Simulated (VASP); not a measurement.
# YbGe2Pd2 (I4/mmm) in VASP: single point with r2SCAN+U

Aim: the single point of YbGe2Pd2 with r2SCAN+U.

All numbers are computed with VASP 6.6.1; they aren't measurements. Logs are shortened: lines on timing, memory, paths and dates and some standing lists are left out, and cuts for length are marked.

## 1. The cell of the first run

Symmetry: I4/mmm, No. 139, tetragonal system. The conventional cell has a = 4.129 Å, b = 4.129 Å, c = 9.827 Å, α = 90.00°, β = 90.00°, γ = 90.00°. Ge (site symmetry 4mm) has 4 Pd at 2.37 Å and 1 Ge at 2.57 Å and 4 Yb at 3.19 Å within 3.2 Å. Within 3.3 Å of Pd (site symmetry -4m2) lie 4 Ge at 2.37 Å and 4 Pd at 2.92 Å and 4 Yb at 3.21 Å. Yb (site symmetry 4/mmm) has 10 Ge at 3.19 to 3.63 Å and 8 Pd at 3.21 Å and 4 Yb at 4.13 Å within 4.2 Å.

## 2. Single point, r2SCAN+U, collinear spin, zero start

Input file POSCAR:

```
YbGe2Pd2
1.0
    0.0000000000      4.1287330700      0.0000000000
    4.1287330700      0.0000000000      0.0000000000
    2.0643665300      2.0643665300     -4.9134922800
Ge Pd Yb
2 2 1
Direct
    0.3690000000      0.3690000000      0.2620000000
    0.6310000000      0.6310000000      0.7380000000
    0.2500000000      0.7500000000      0.5000000000
    0.7500000000      0.2500000000      0.5000000000
    0.0000000000      0.0000000000      0.0000000000
```

Input file INCAR.step1:

```
PREC     = Accurate       # precision mode
ENCUT    = 800            # plane-wave cutoff, eV
ISMEAR   = 1              # smearing method
SIGMA    = 0.1161         # smearing width, eV
LREAL    = False          # projectors in reciprocal space
LASPH    = True           # aspherical terms in the spheres
NELM     = 200            # most SCF steps
ISPIN    = 2              # spin polarisation
MAGMOM   = 0 0 0 0 0      # initial moments
LMAXMIX  = 6              # l up to which the mixer works
LDAU     = True           # DFT+U
LDAUTYPE = 2            
LDAUL    = -1 2 3         # shell
LDAUU    = 0 3.48 3       # U, eV
LDAUJ    = 0 0 0        
NBANDS   = 48             # bands
ISYM     = 0            
GGA      = PE             # functional
ALGO     = Normal         # electronic algorithm
EDIFF    = 1E-5           # SCF threshold, eV
LWAVE    = True           # write WAVECAR
LCHARG   = False          # write CHGCAR
GGA_COMPAT= False        
KPAR     = 4
```

Input file INCAR.step2:

```
PREC     = Accurate       # precision mode
ENCUT    = 800            # plane-wave cutoff, eV
EDIFF    = 1E-6           # SCF threshold, eV
ISMEAR   = 1              # smearing method
SIGMA    = 0.1161         # smearing width, eV
LREAL    = False          # projectors in reciprocal space
LASPH    = True           # aspherical terms in the spheres
NELM     = 200            # most SCF steps
ALGO     = Normal         # electronic algorithm
ISIF     = 2              # what is computed and relaxed
LWAVE    = False          # write WAVECAR
LCHARG   = False          # write CHGCAR
ISPIN    = 2              # spin polarisation
MAGMOM   = 0 0 0 0 0      # initial moments
LORBIT   = 11             # projections on sites
LMAXMIX  = 6              # l up to which the mixer works
LDAU     = True           # DFT+U
LDAUTYPE = 2            
LDAUL    = -1 2 3         # shell
LDAUU    = 0 3.48 3       # U, eV
LDAUJ    = 0 0 0        
LDAUPRINT= 1            
METAGGA  = R2SCAN         # meta-GGA
LMIXTAU  = True         
NBANDS   = 48             # bands
ISYM     = 0            
ISTART   = 1            
GGA_COMPAT= False        
KPAR     = 4
```

Input file KPOINTS:

```
Automatic mesh
0
Gamma
  6 6 6
```

Potentials or basis: VASP PAW PBE potentials, release 64 (Ge_d, Pd, Yb).

Launch:

```sh
cat potpaw_PBE.64/Ge_d/POTCAR potpaw_PBE.64/Pd/POTCAR potpaw_PBE.64/Yb/POTCAR > POTCAR
cp INCAR.step1 INCAR
mpirun -np 4 vasp_std > vasp.out
cp INCAR.step2 INCAR
mpirun -np 4 vasp_std > vasp.out
```

OUTCAR:

```text
PREC = Accurate
   ENCUT = 800
   EDIFF = 1E-6
   ISMEAR = 1
   LREAL = False
   LASPH = True
   NELM = 200
   ISIF = 2
   ISPIN = 2
   LORBIT = 11
   METAGGA = R2SCAN
   ISYM = 0
   ISTART = 1

 ion  position               nearest neighbor table
   1  0.369  0.369  0.262-   3 2.37   4 2.37   3 2.37   4 2.37   2 2.57   5 3.19   5 3.19   5 3.19
                             5 3.19
   2  0.631  0.631  0.738-   3 2.37   4 2.37   3 2.37   4 2.37   1 2.57   5 3.19   5 3.19   5 3.19
                             5 3.19
   3  0.250  0.750  0.500-   1 2.37   2 2.37   1 2.37   2 2.37   4 2.92   4 2.92   4 2.92   4 2.92
                             5 3.21   5 3.21   5 3.21   5 3.21
   4  0.750  0.250  0.500-   1 2.37   2 2.37   1 2.37   2 2.37   3 2.92   3 2.92   3 2.92   3 2.92
                             5 3.21   5 3.21   5 3.21   5 3.21
   5  0.000  0.000  0.000-   1 3.19   2 3.19   2 3.19   2 3.19   1 3.19   1 3.19   2 3.19   1 3.19
                             4 3.21   3 3.21   4 3.21   3 3.21   4 3.21   3 3.21   3 3.21   4 3.21

IMPORTANT INFORMATION: All symmetrisations will be switched off!
NOSYMM: (Re-)initialisation of all symmetry stuff for point group C_1.

----------------------------------------------------------------------------------------

                                     Primitive cell

  volume of cell :      83.7575

  direct lattice vectors                    reciprocal lattice vectors
     0.000000000  4.128733070  0.000000000     0.000000000  0.242205050  0.101760616
     4.128733070  0.000000000  0.000000000     0.242205050  0.000000000  0.101760616
     2.064366530  2.064366530 -4.913492280     0.000000000  0.000000000 -0.203521232

  length of vectors
     4.128733070  4.128733070  5.715384915     0.262713740  0.262713740  0.203521232

  position of ions in fractional coordinates (direct lattice)
     0.369000000  0.369000000  0.262000000
     0.631000000  0.631000000  0.738000000
     0.250000000  0.750000000  0.500000000
     0.750000000  0.250000000  0.500000000
     0.000000000  0.000000000  0.000000000

  ion indices of the primitive-cell ions
   primitive index   ion index
                 1           1
                 2           2
                 3           3
                 4           4
                 5           5

----------------------------------------------------------------------------------------

 KPOINTS: Automatic mesh

Automatic generation of k-mesh.
 Grid dimensions read from file:
 generate k-points for:    6    6    6

 Generating k-lattice:

  Cartesian coordinates                     Fractional coordinates (reciprocal lattice)
     0.000000000  0.040367508  0.016960103     0.166666667  0.000000000  0.000000000
     0.040367508  0.000000000  0.016960103     0.000000000  0.166666667  0.000000000
     0.000000000  0.000000000 -0.033920205     0.000000000  0.000000000  0.166666667

  Length of vectors
     0.043785623  0.043785623  0.033920205

  Shift w.r.t. Gamma in fractional coordinates (k-lattice)
     0.000000000  0.000000000  0.000000000

 Subroutine IBZKPT returns following result:
 ===========================================

 Found    112 irreducible k-points:
[... 75 lines left out ...]
   METAGGA = R2SCAN    functional components
   LHFCALC =     F    Hartree Fock is set to
   AEXX    =    0.0000 exact exchange contribution
   IVDW    =     0    specifies the selected vdW correction
   LEPSILON=     F    determine dielectric tensor
   LRPA    =     F    only Hartree local field effects (RPA)
 spin polarized calculation
 Methfessel and Paxton  Order N= 1 SIGMA  =   0.12
  energy-cutoff  :      800.00
  volume of cell :       83.76
 maximum number of plane-waves:      4378
 NGX is ok and might be reduce to    40
   NGX = 19   NGY = 19   NGZ = 27

 number of electron      72.0000003 magnetization       0.0000057

atom =   3  type =  2  l = 2

 onsite density matrix

spin component  1
[... 87 lines left out ...]
  o =  0.9705  v =  0.0001 -0.0000 -0.0001  0.0000  0.0001 -1.0000  0.0002  0.0000  0.0000  0.0000  0.0000  0.0000  0.0000  0.0000      0.0000  0.0000  0.0000  0.0000  0.0000  0.0000  0.0000  0.0000  0.0000  0.0000  0.0000  0.0000  0.0000  0.0000
  o =  0.9705  v =  0.0000  0.0000  0.0000  0.0000  0.0000  0.0000  0.0000  0.0002  0.0000 -0.0001 -0.0000  0.0001 -1.0000  0.0002      0.0000  0.0000  0.0000  0.0000  0.0000  0.0000  0.0000  0.0000  0.0000  0.0000  0.0000  0.0000  0.0000  0.0000
  o =  0.9723  v = -0.4422  0.0000  0.5392 -0.0000 -0.5542 -0.0003 -0.4545  0.0000  0.0000  0.0000  0.0000  0.0000  0.0000  0.0000      0.0000  0.0000  0.0000  0.0000  0.0000  0.0000  0.0000  0.0000  0.0000  0.0000  0.0000  0.0000  0.0000  0.0000
  o =  0.9723  v =  0.0000  0.0000  0.0000  0.0000  0.0000  0.0000  0.0000 -0.4375  0.0000  0.5334 -0.0000 -0.5598 -0.0003 -0.4591      0.0000  0.0000  0.0000  0.0000  0.0000  0.0000  0.0000  0.0000  0.0000  0.0000  0.0000  0.0000  0.0000  0.0000
  o =  0.9723  v =  0.4545  0.0001 -0.5542 -0.0000 -0.5392 -0.0000 -0.4422  0.0000  0.0000  0.0000  0.0000  0.0000  0.0000  0.0000      0.0000  0.0000  0.0000  0.0000  0.0000  0.0000  0.0000  0.0000  0.0000  0.0000  0.0000  0.0000  0.0000  0.0000
  o =  0.9723  v =  0.0000  0.0000  0.0000  0.0000  0.0000  0.0000  0.0000  0.4591  0.0001 -0.5598 -0.0000 -0.5334  0.0000 -0.4375      0.0000  0.0000  0.0000  0.0000  0.0000  0.0000  0.0000  0.0000  0.0000  0.0000  0.0000  0.0000  0.0000  0.0000
  o =  0.9748  v =  0.0000  0.0000  0.0000  0.0000  0.0000  0.0000  0.0000 -0.0000  1.0000  0.0000 -0.0000  0.0000  0.0000  0.0000      0.0000  0.0000  0.0000  0.0000  0.0000  0.0000  0.0000  0.0000  0.0000  0.0000  0.0000  0.0000  0.0000  0.0000
  o =  0.9748  v = -0.0000  1.0000  0.0000 -0.0000  0.0000 -0.0000  0.0000  0.0000  0.0000  0.0000  0.0000  0.0000  0.0000  0.0000      0.0000  0.0000  0.0000  0.0000  0.0000  0.0000  0.0000  0.0000  0.0000  0.0000  0.0000  0.0000  0.0000  0.0000
  o =  0.9825  v =  0.0000  0.0000  0.0000  0.0000  0.0000  0.0000  0.0000  0.0000 -0.0000  0.0001 -1.0000  0.0001  0.0000 -0.0000      0.0000  0.0000  0.0000  0.0000  0.0000  0.0000  0.0000  0.0000  0.0000  0.0000  0.0000  0.0000  0.0000  0.0000
  o =  0.9825  v =  0.0000 -0.0000  0.0001 -1.0000  0.0001 -0.0000 -0.0000  0.0000  0.0000  0.0000  0.0000  0.0000  0.0000  0.0000      0.0000  0.0000  0.0000  0.0000  0.0000  0.0000  0.0000  0.0000  0.0000  0.0000  0.0000  0.0000  0.0000  0.0000
  o =  0.9863  v =  0.3516  0.0000  0.2884 -0.0000 -0.5648  0.0000  0.6887  0.0000  0.0000  0.0000  0.0000  0.0000  0.0000  0.0000      0.0000  0.0000  0.0000  0.0000  0.0000  0.0000  0.0000  0.0000  0.0000  0.0000  0.0000  0.0000  0.0000  0.0000
  o =  0.9863  v = -0.6887  0.0000 -0.5648 -0.0001 -0.2884 -0.0000  0.3516  0.0000  0.0000  0.0000  0.0000  0.0000  0.0000  0.0000      0.0000  0.0000  0.0000  0.0000  0.0000  0.0000  0.0000  0.0000  0.0000  0.0000  0.0000  0.0000  0.0000  0.0000
  o =  0.9863  v =  0.0000  0.0000  0.0000  0.0000  0.0000  0.0000  0.0000 -0.6402  0.0000 -0.5250 -0.0001 -0.3557 -0.0000  0.4337      0.0000  0.0000  0.0000  0.0000  0.0000  0.0000  0.0000  0.0000  0.0000  0.0000  0.0000  0.0000  0.0000  0.0000
  o =  0.9863  v =  0.0000  0.0000  0.0000  0.0000  0.0000  0.0000  0.0000  0.4337  0.0000  0.3557 -0.0000 -0.5250  0.0000  0.6402      0.0000  0.0000  0.0000  0.0000  0.0000  0.0000  0.0000  0.0000  0.0000  0.0000  0.0000  0.0000  0.0000  0.0000

 number of electron      72.0000003 magnetization      -0.0000059

 Free energy of the ion-electron system (eV)
  ---------------------------------------------------
  ext. energy  EPLUGINS =         0.00000000
  ---------------------------------------------------
  free energy    TOTEN  =      -108.47041496 eV

  energy without entropy =     -108.47726893  energy(sigma->0) =     -108.47269962

 E-fermi :   7.4843     XC(G=0): -13.2861

 val. band max:        7.4576166045   @ k =   0.5000   0.3333   0.1667
 cond. band min:       7.5660844939   @ k =   0.1667   0.1667   0.1667
 fundamental gap:      0.1084678894
 Fermi energy:         7.4842665646

 spin component 1

 k-point     1 :       0.0000    0.0000    0.0000
  band No.  band energies     occupation
      1     -44.7244      1.00000
      2     -17.7433      1.00000
      3     -17.6908      1.00000
      4     -17.6908      1.00000
      5     -17.6379      1.00000
      6     -17.6301      1.00000
[... 2441 lines left out ...]
     47      16.1608      0.00000
     48      17.5655      0.00000

 [... further k-points ...]

------------------------ aborting loop because EDIFF is reached ----------------------------------------

  FORCE on cell =-STRESS in cart. coord.  units (eV):
  Direction    XX          YY          ZZ          XY          YZ          ZX
  --------------------------------------------------------------------------------------
  -------------------------------------------------------------------------------------
  Total        7.9572553      7.9572589      5.3015118     -0.0005468     -0.0007148     -0.0007195
  in kB      152.2123822    152.2124510    101.4113179     -0.0104592     -0.0136723     -0.0137640
  external PRESSURE =     135.2787170 kB  Pullay stress =       0.0000000 kB

 VOLUME and BASIS-vectors are now :
 -----------------------------------------------------------------------------
  energy-cutoff  :      800.00
  volume of cell :       83.76
      direct lattice vectors                 reciprocal lattice vectors
     0.000000000  4.128733070  0.000000000     0.000000000  0.242205050  0.101760616
     4.128733070  0.000000000  0.000000000     0.242205050  0.000000000  0.101760616
     2.064366530  2.064366530 -4.913492280     0.000000000  0.000000000 -0.203521232

 POSITION                                       TOTAL-FORCE (eV/Angst)
 -----------------------------------------------------------------------------------
      2.06437      2.06437     -1.28733        -0.001461     -0.001462      1.775823
      4.12873      4.12873     -3.62616         0.001462      0.001462     -1.775827
      4.12873      2.06437     -2.45675        -0.000103      0.000103     -0.000002
      2.06437      4.12873     -2.45675         0.000103     -0.000102     -0.000002
      0.00000      0.00000      0.00000        -0.000001     -0.000002      0.000008
 -----------------------------------------------------------------------------------
    total drift:                               -0.000002     -0.000002      0.000010

  FREE ENERGIE OF THE ION-ELECTRON SYSTEM (eV)
  ---------------------------------------------------
  free  energy   TOTEN  =      -108.4704149593 eV

  energy  without entropy=     -108.4772689285  energy(sigma->0) =     -108.47269962

 total charge

# of ion       s       p       d       f       tot
--------------------------------------------------
    1        1.115   1.321  10.102   0.000  12.539
    2        1.115   1.321  10.102   0.000  12.539
    3        0.561   0.661   9.024   0.000  10.246
    4        0.561   0.661   9.024   0.000  10.246
    5        2.102   6.007   0.288  13.682  22.078
--------------------------------------------------
tot          5.455   9.972  38.540  13.682  67.648

 magnetization (x)

# of ion       s       p       d       f       tot
--------------------------------------------------
    1        0.000   0.000  -0.000   0.000   0.000
    2        0.000   0.000  -0.000   0.000   0.000
    3        0.000   0.000   0.000   0.000   0.000
    4        0.000   0.000   0.000   0.000   0.000
    5       -0.000   0.000   0.000  -0.000  -0.000
--------------------------------------------------
tot         -0.000   0.000   0.000  -0.000  -0.000
```

Run time: 2.8 h. Hardware: 4 MPI ranks of Intel Xeon Platinum 8375C at 2.90GHz (Ice Lake), shared host; peak memory 1.4 GiB.

Results:

| Item | Value |
| --- | --- |
| Free energy | -108.4704 eV |
| Pressure | 13.5 GPa |
| Largest force | 1.776 eV/Å |
| Band gap on the k mesh | zero (filled and empty bands overlap) |
| Net moment | 0.00 μB per cell |
| Valence electrons inside the program's atomic spheres | Ge 12.54; Pd 10.25; Yb 22.08 |

Forces in eV/Å, atoms in the order of the input:
```
Ge  -0.001 -0.001  1.776
Ge   0.001  0.001 -1.776
Pd   0.000  0.000  0.000
Pd   0.000  0.000  0.000
Yb   0.000  0.000  0.000
```

Eigenvalues of the final occupation matrices:
| site | spin | trace | eigenvalues |
| --- | --- | --- | --- |
| site 3 d | 1 | 4.54 | 0.90 0.90 0.91 0.91 0.92 |
| site 3 d | 2 | 4.54 | 0.90 0.90 0.91 0.91 0.92 |
| site 4 d | 1 | 4.54 | 0.90 0.90 0.91 0.91 0.92 |
| site 4 d | 2 | 4.54 | 0.90 0.90 0.91 0.91 0.92 |
| site 5 f | 1 | 6.84 | 0.97 0.97 0.97 0.97 0.98 0.99 0.99 |
| site 5 f | 2 | 6.84 | 0.97 0.97 0.97 0.97 0.98 0.99 0.99 |

Caveat: the stress differs along the axes, from 10 to 15 GPa; the PAW data sets were made with another functional, which shifts forces and pressure a little; spin-orbit coupling is left out, which moves the levels of the heavy elements.

The gap in the log of VASP goes by the Fermi energy; the results here count the filled bands.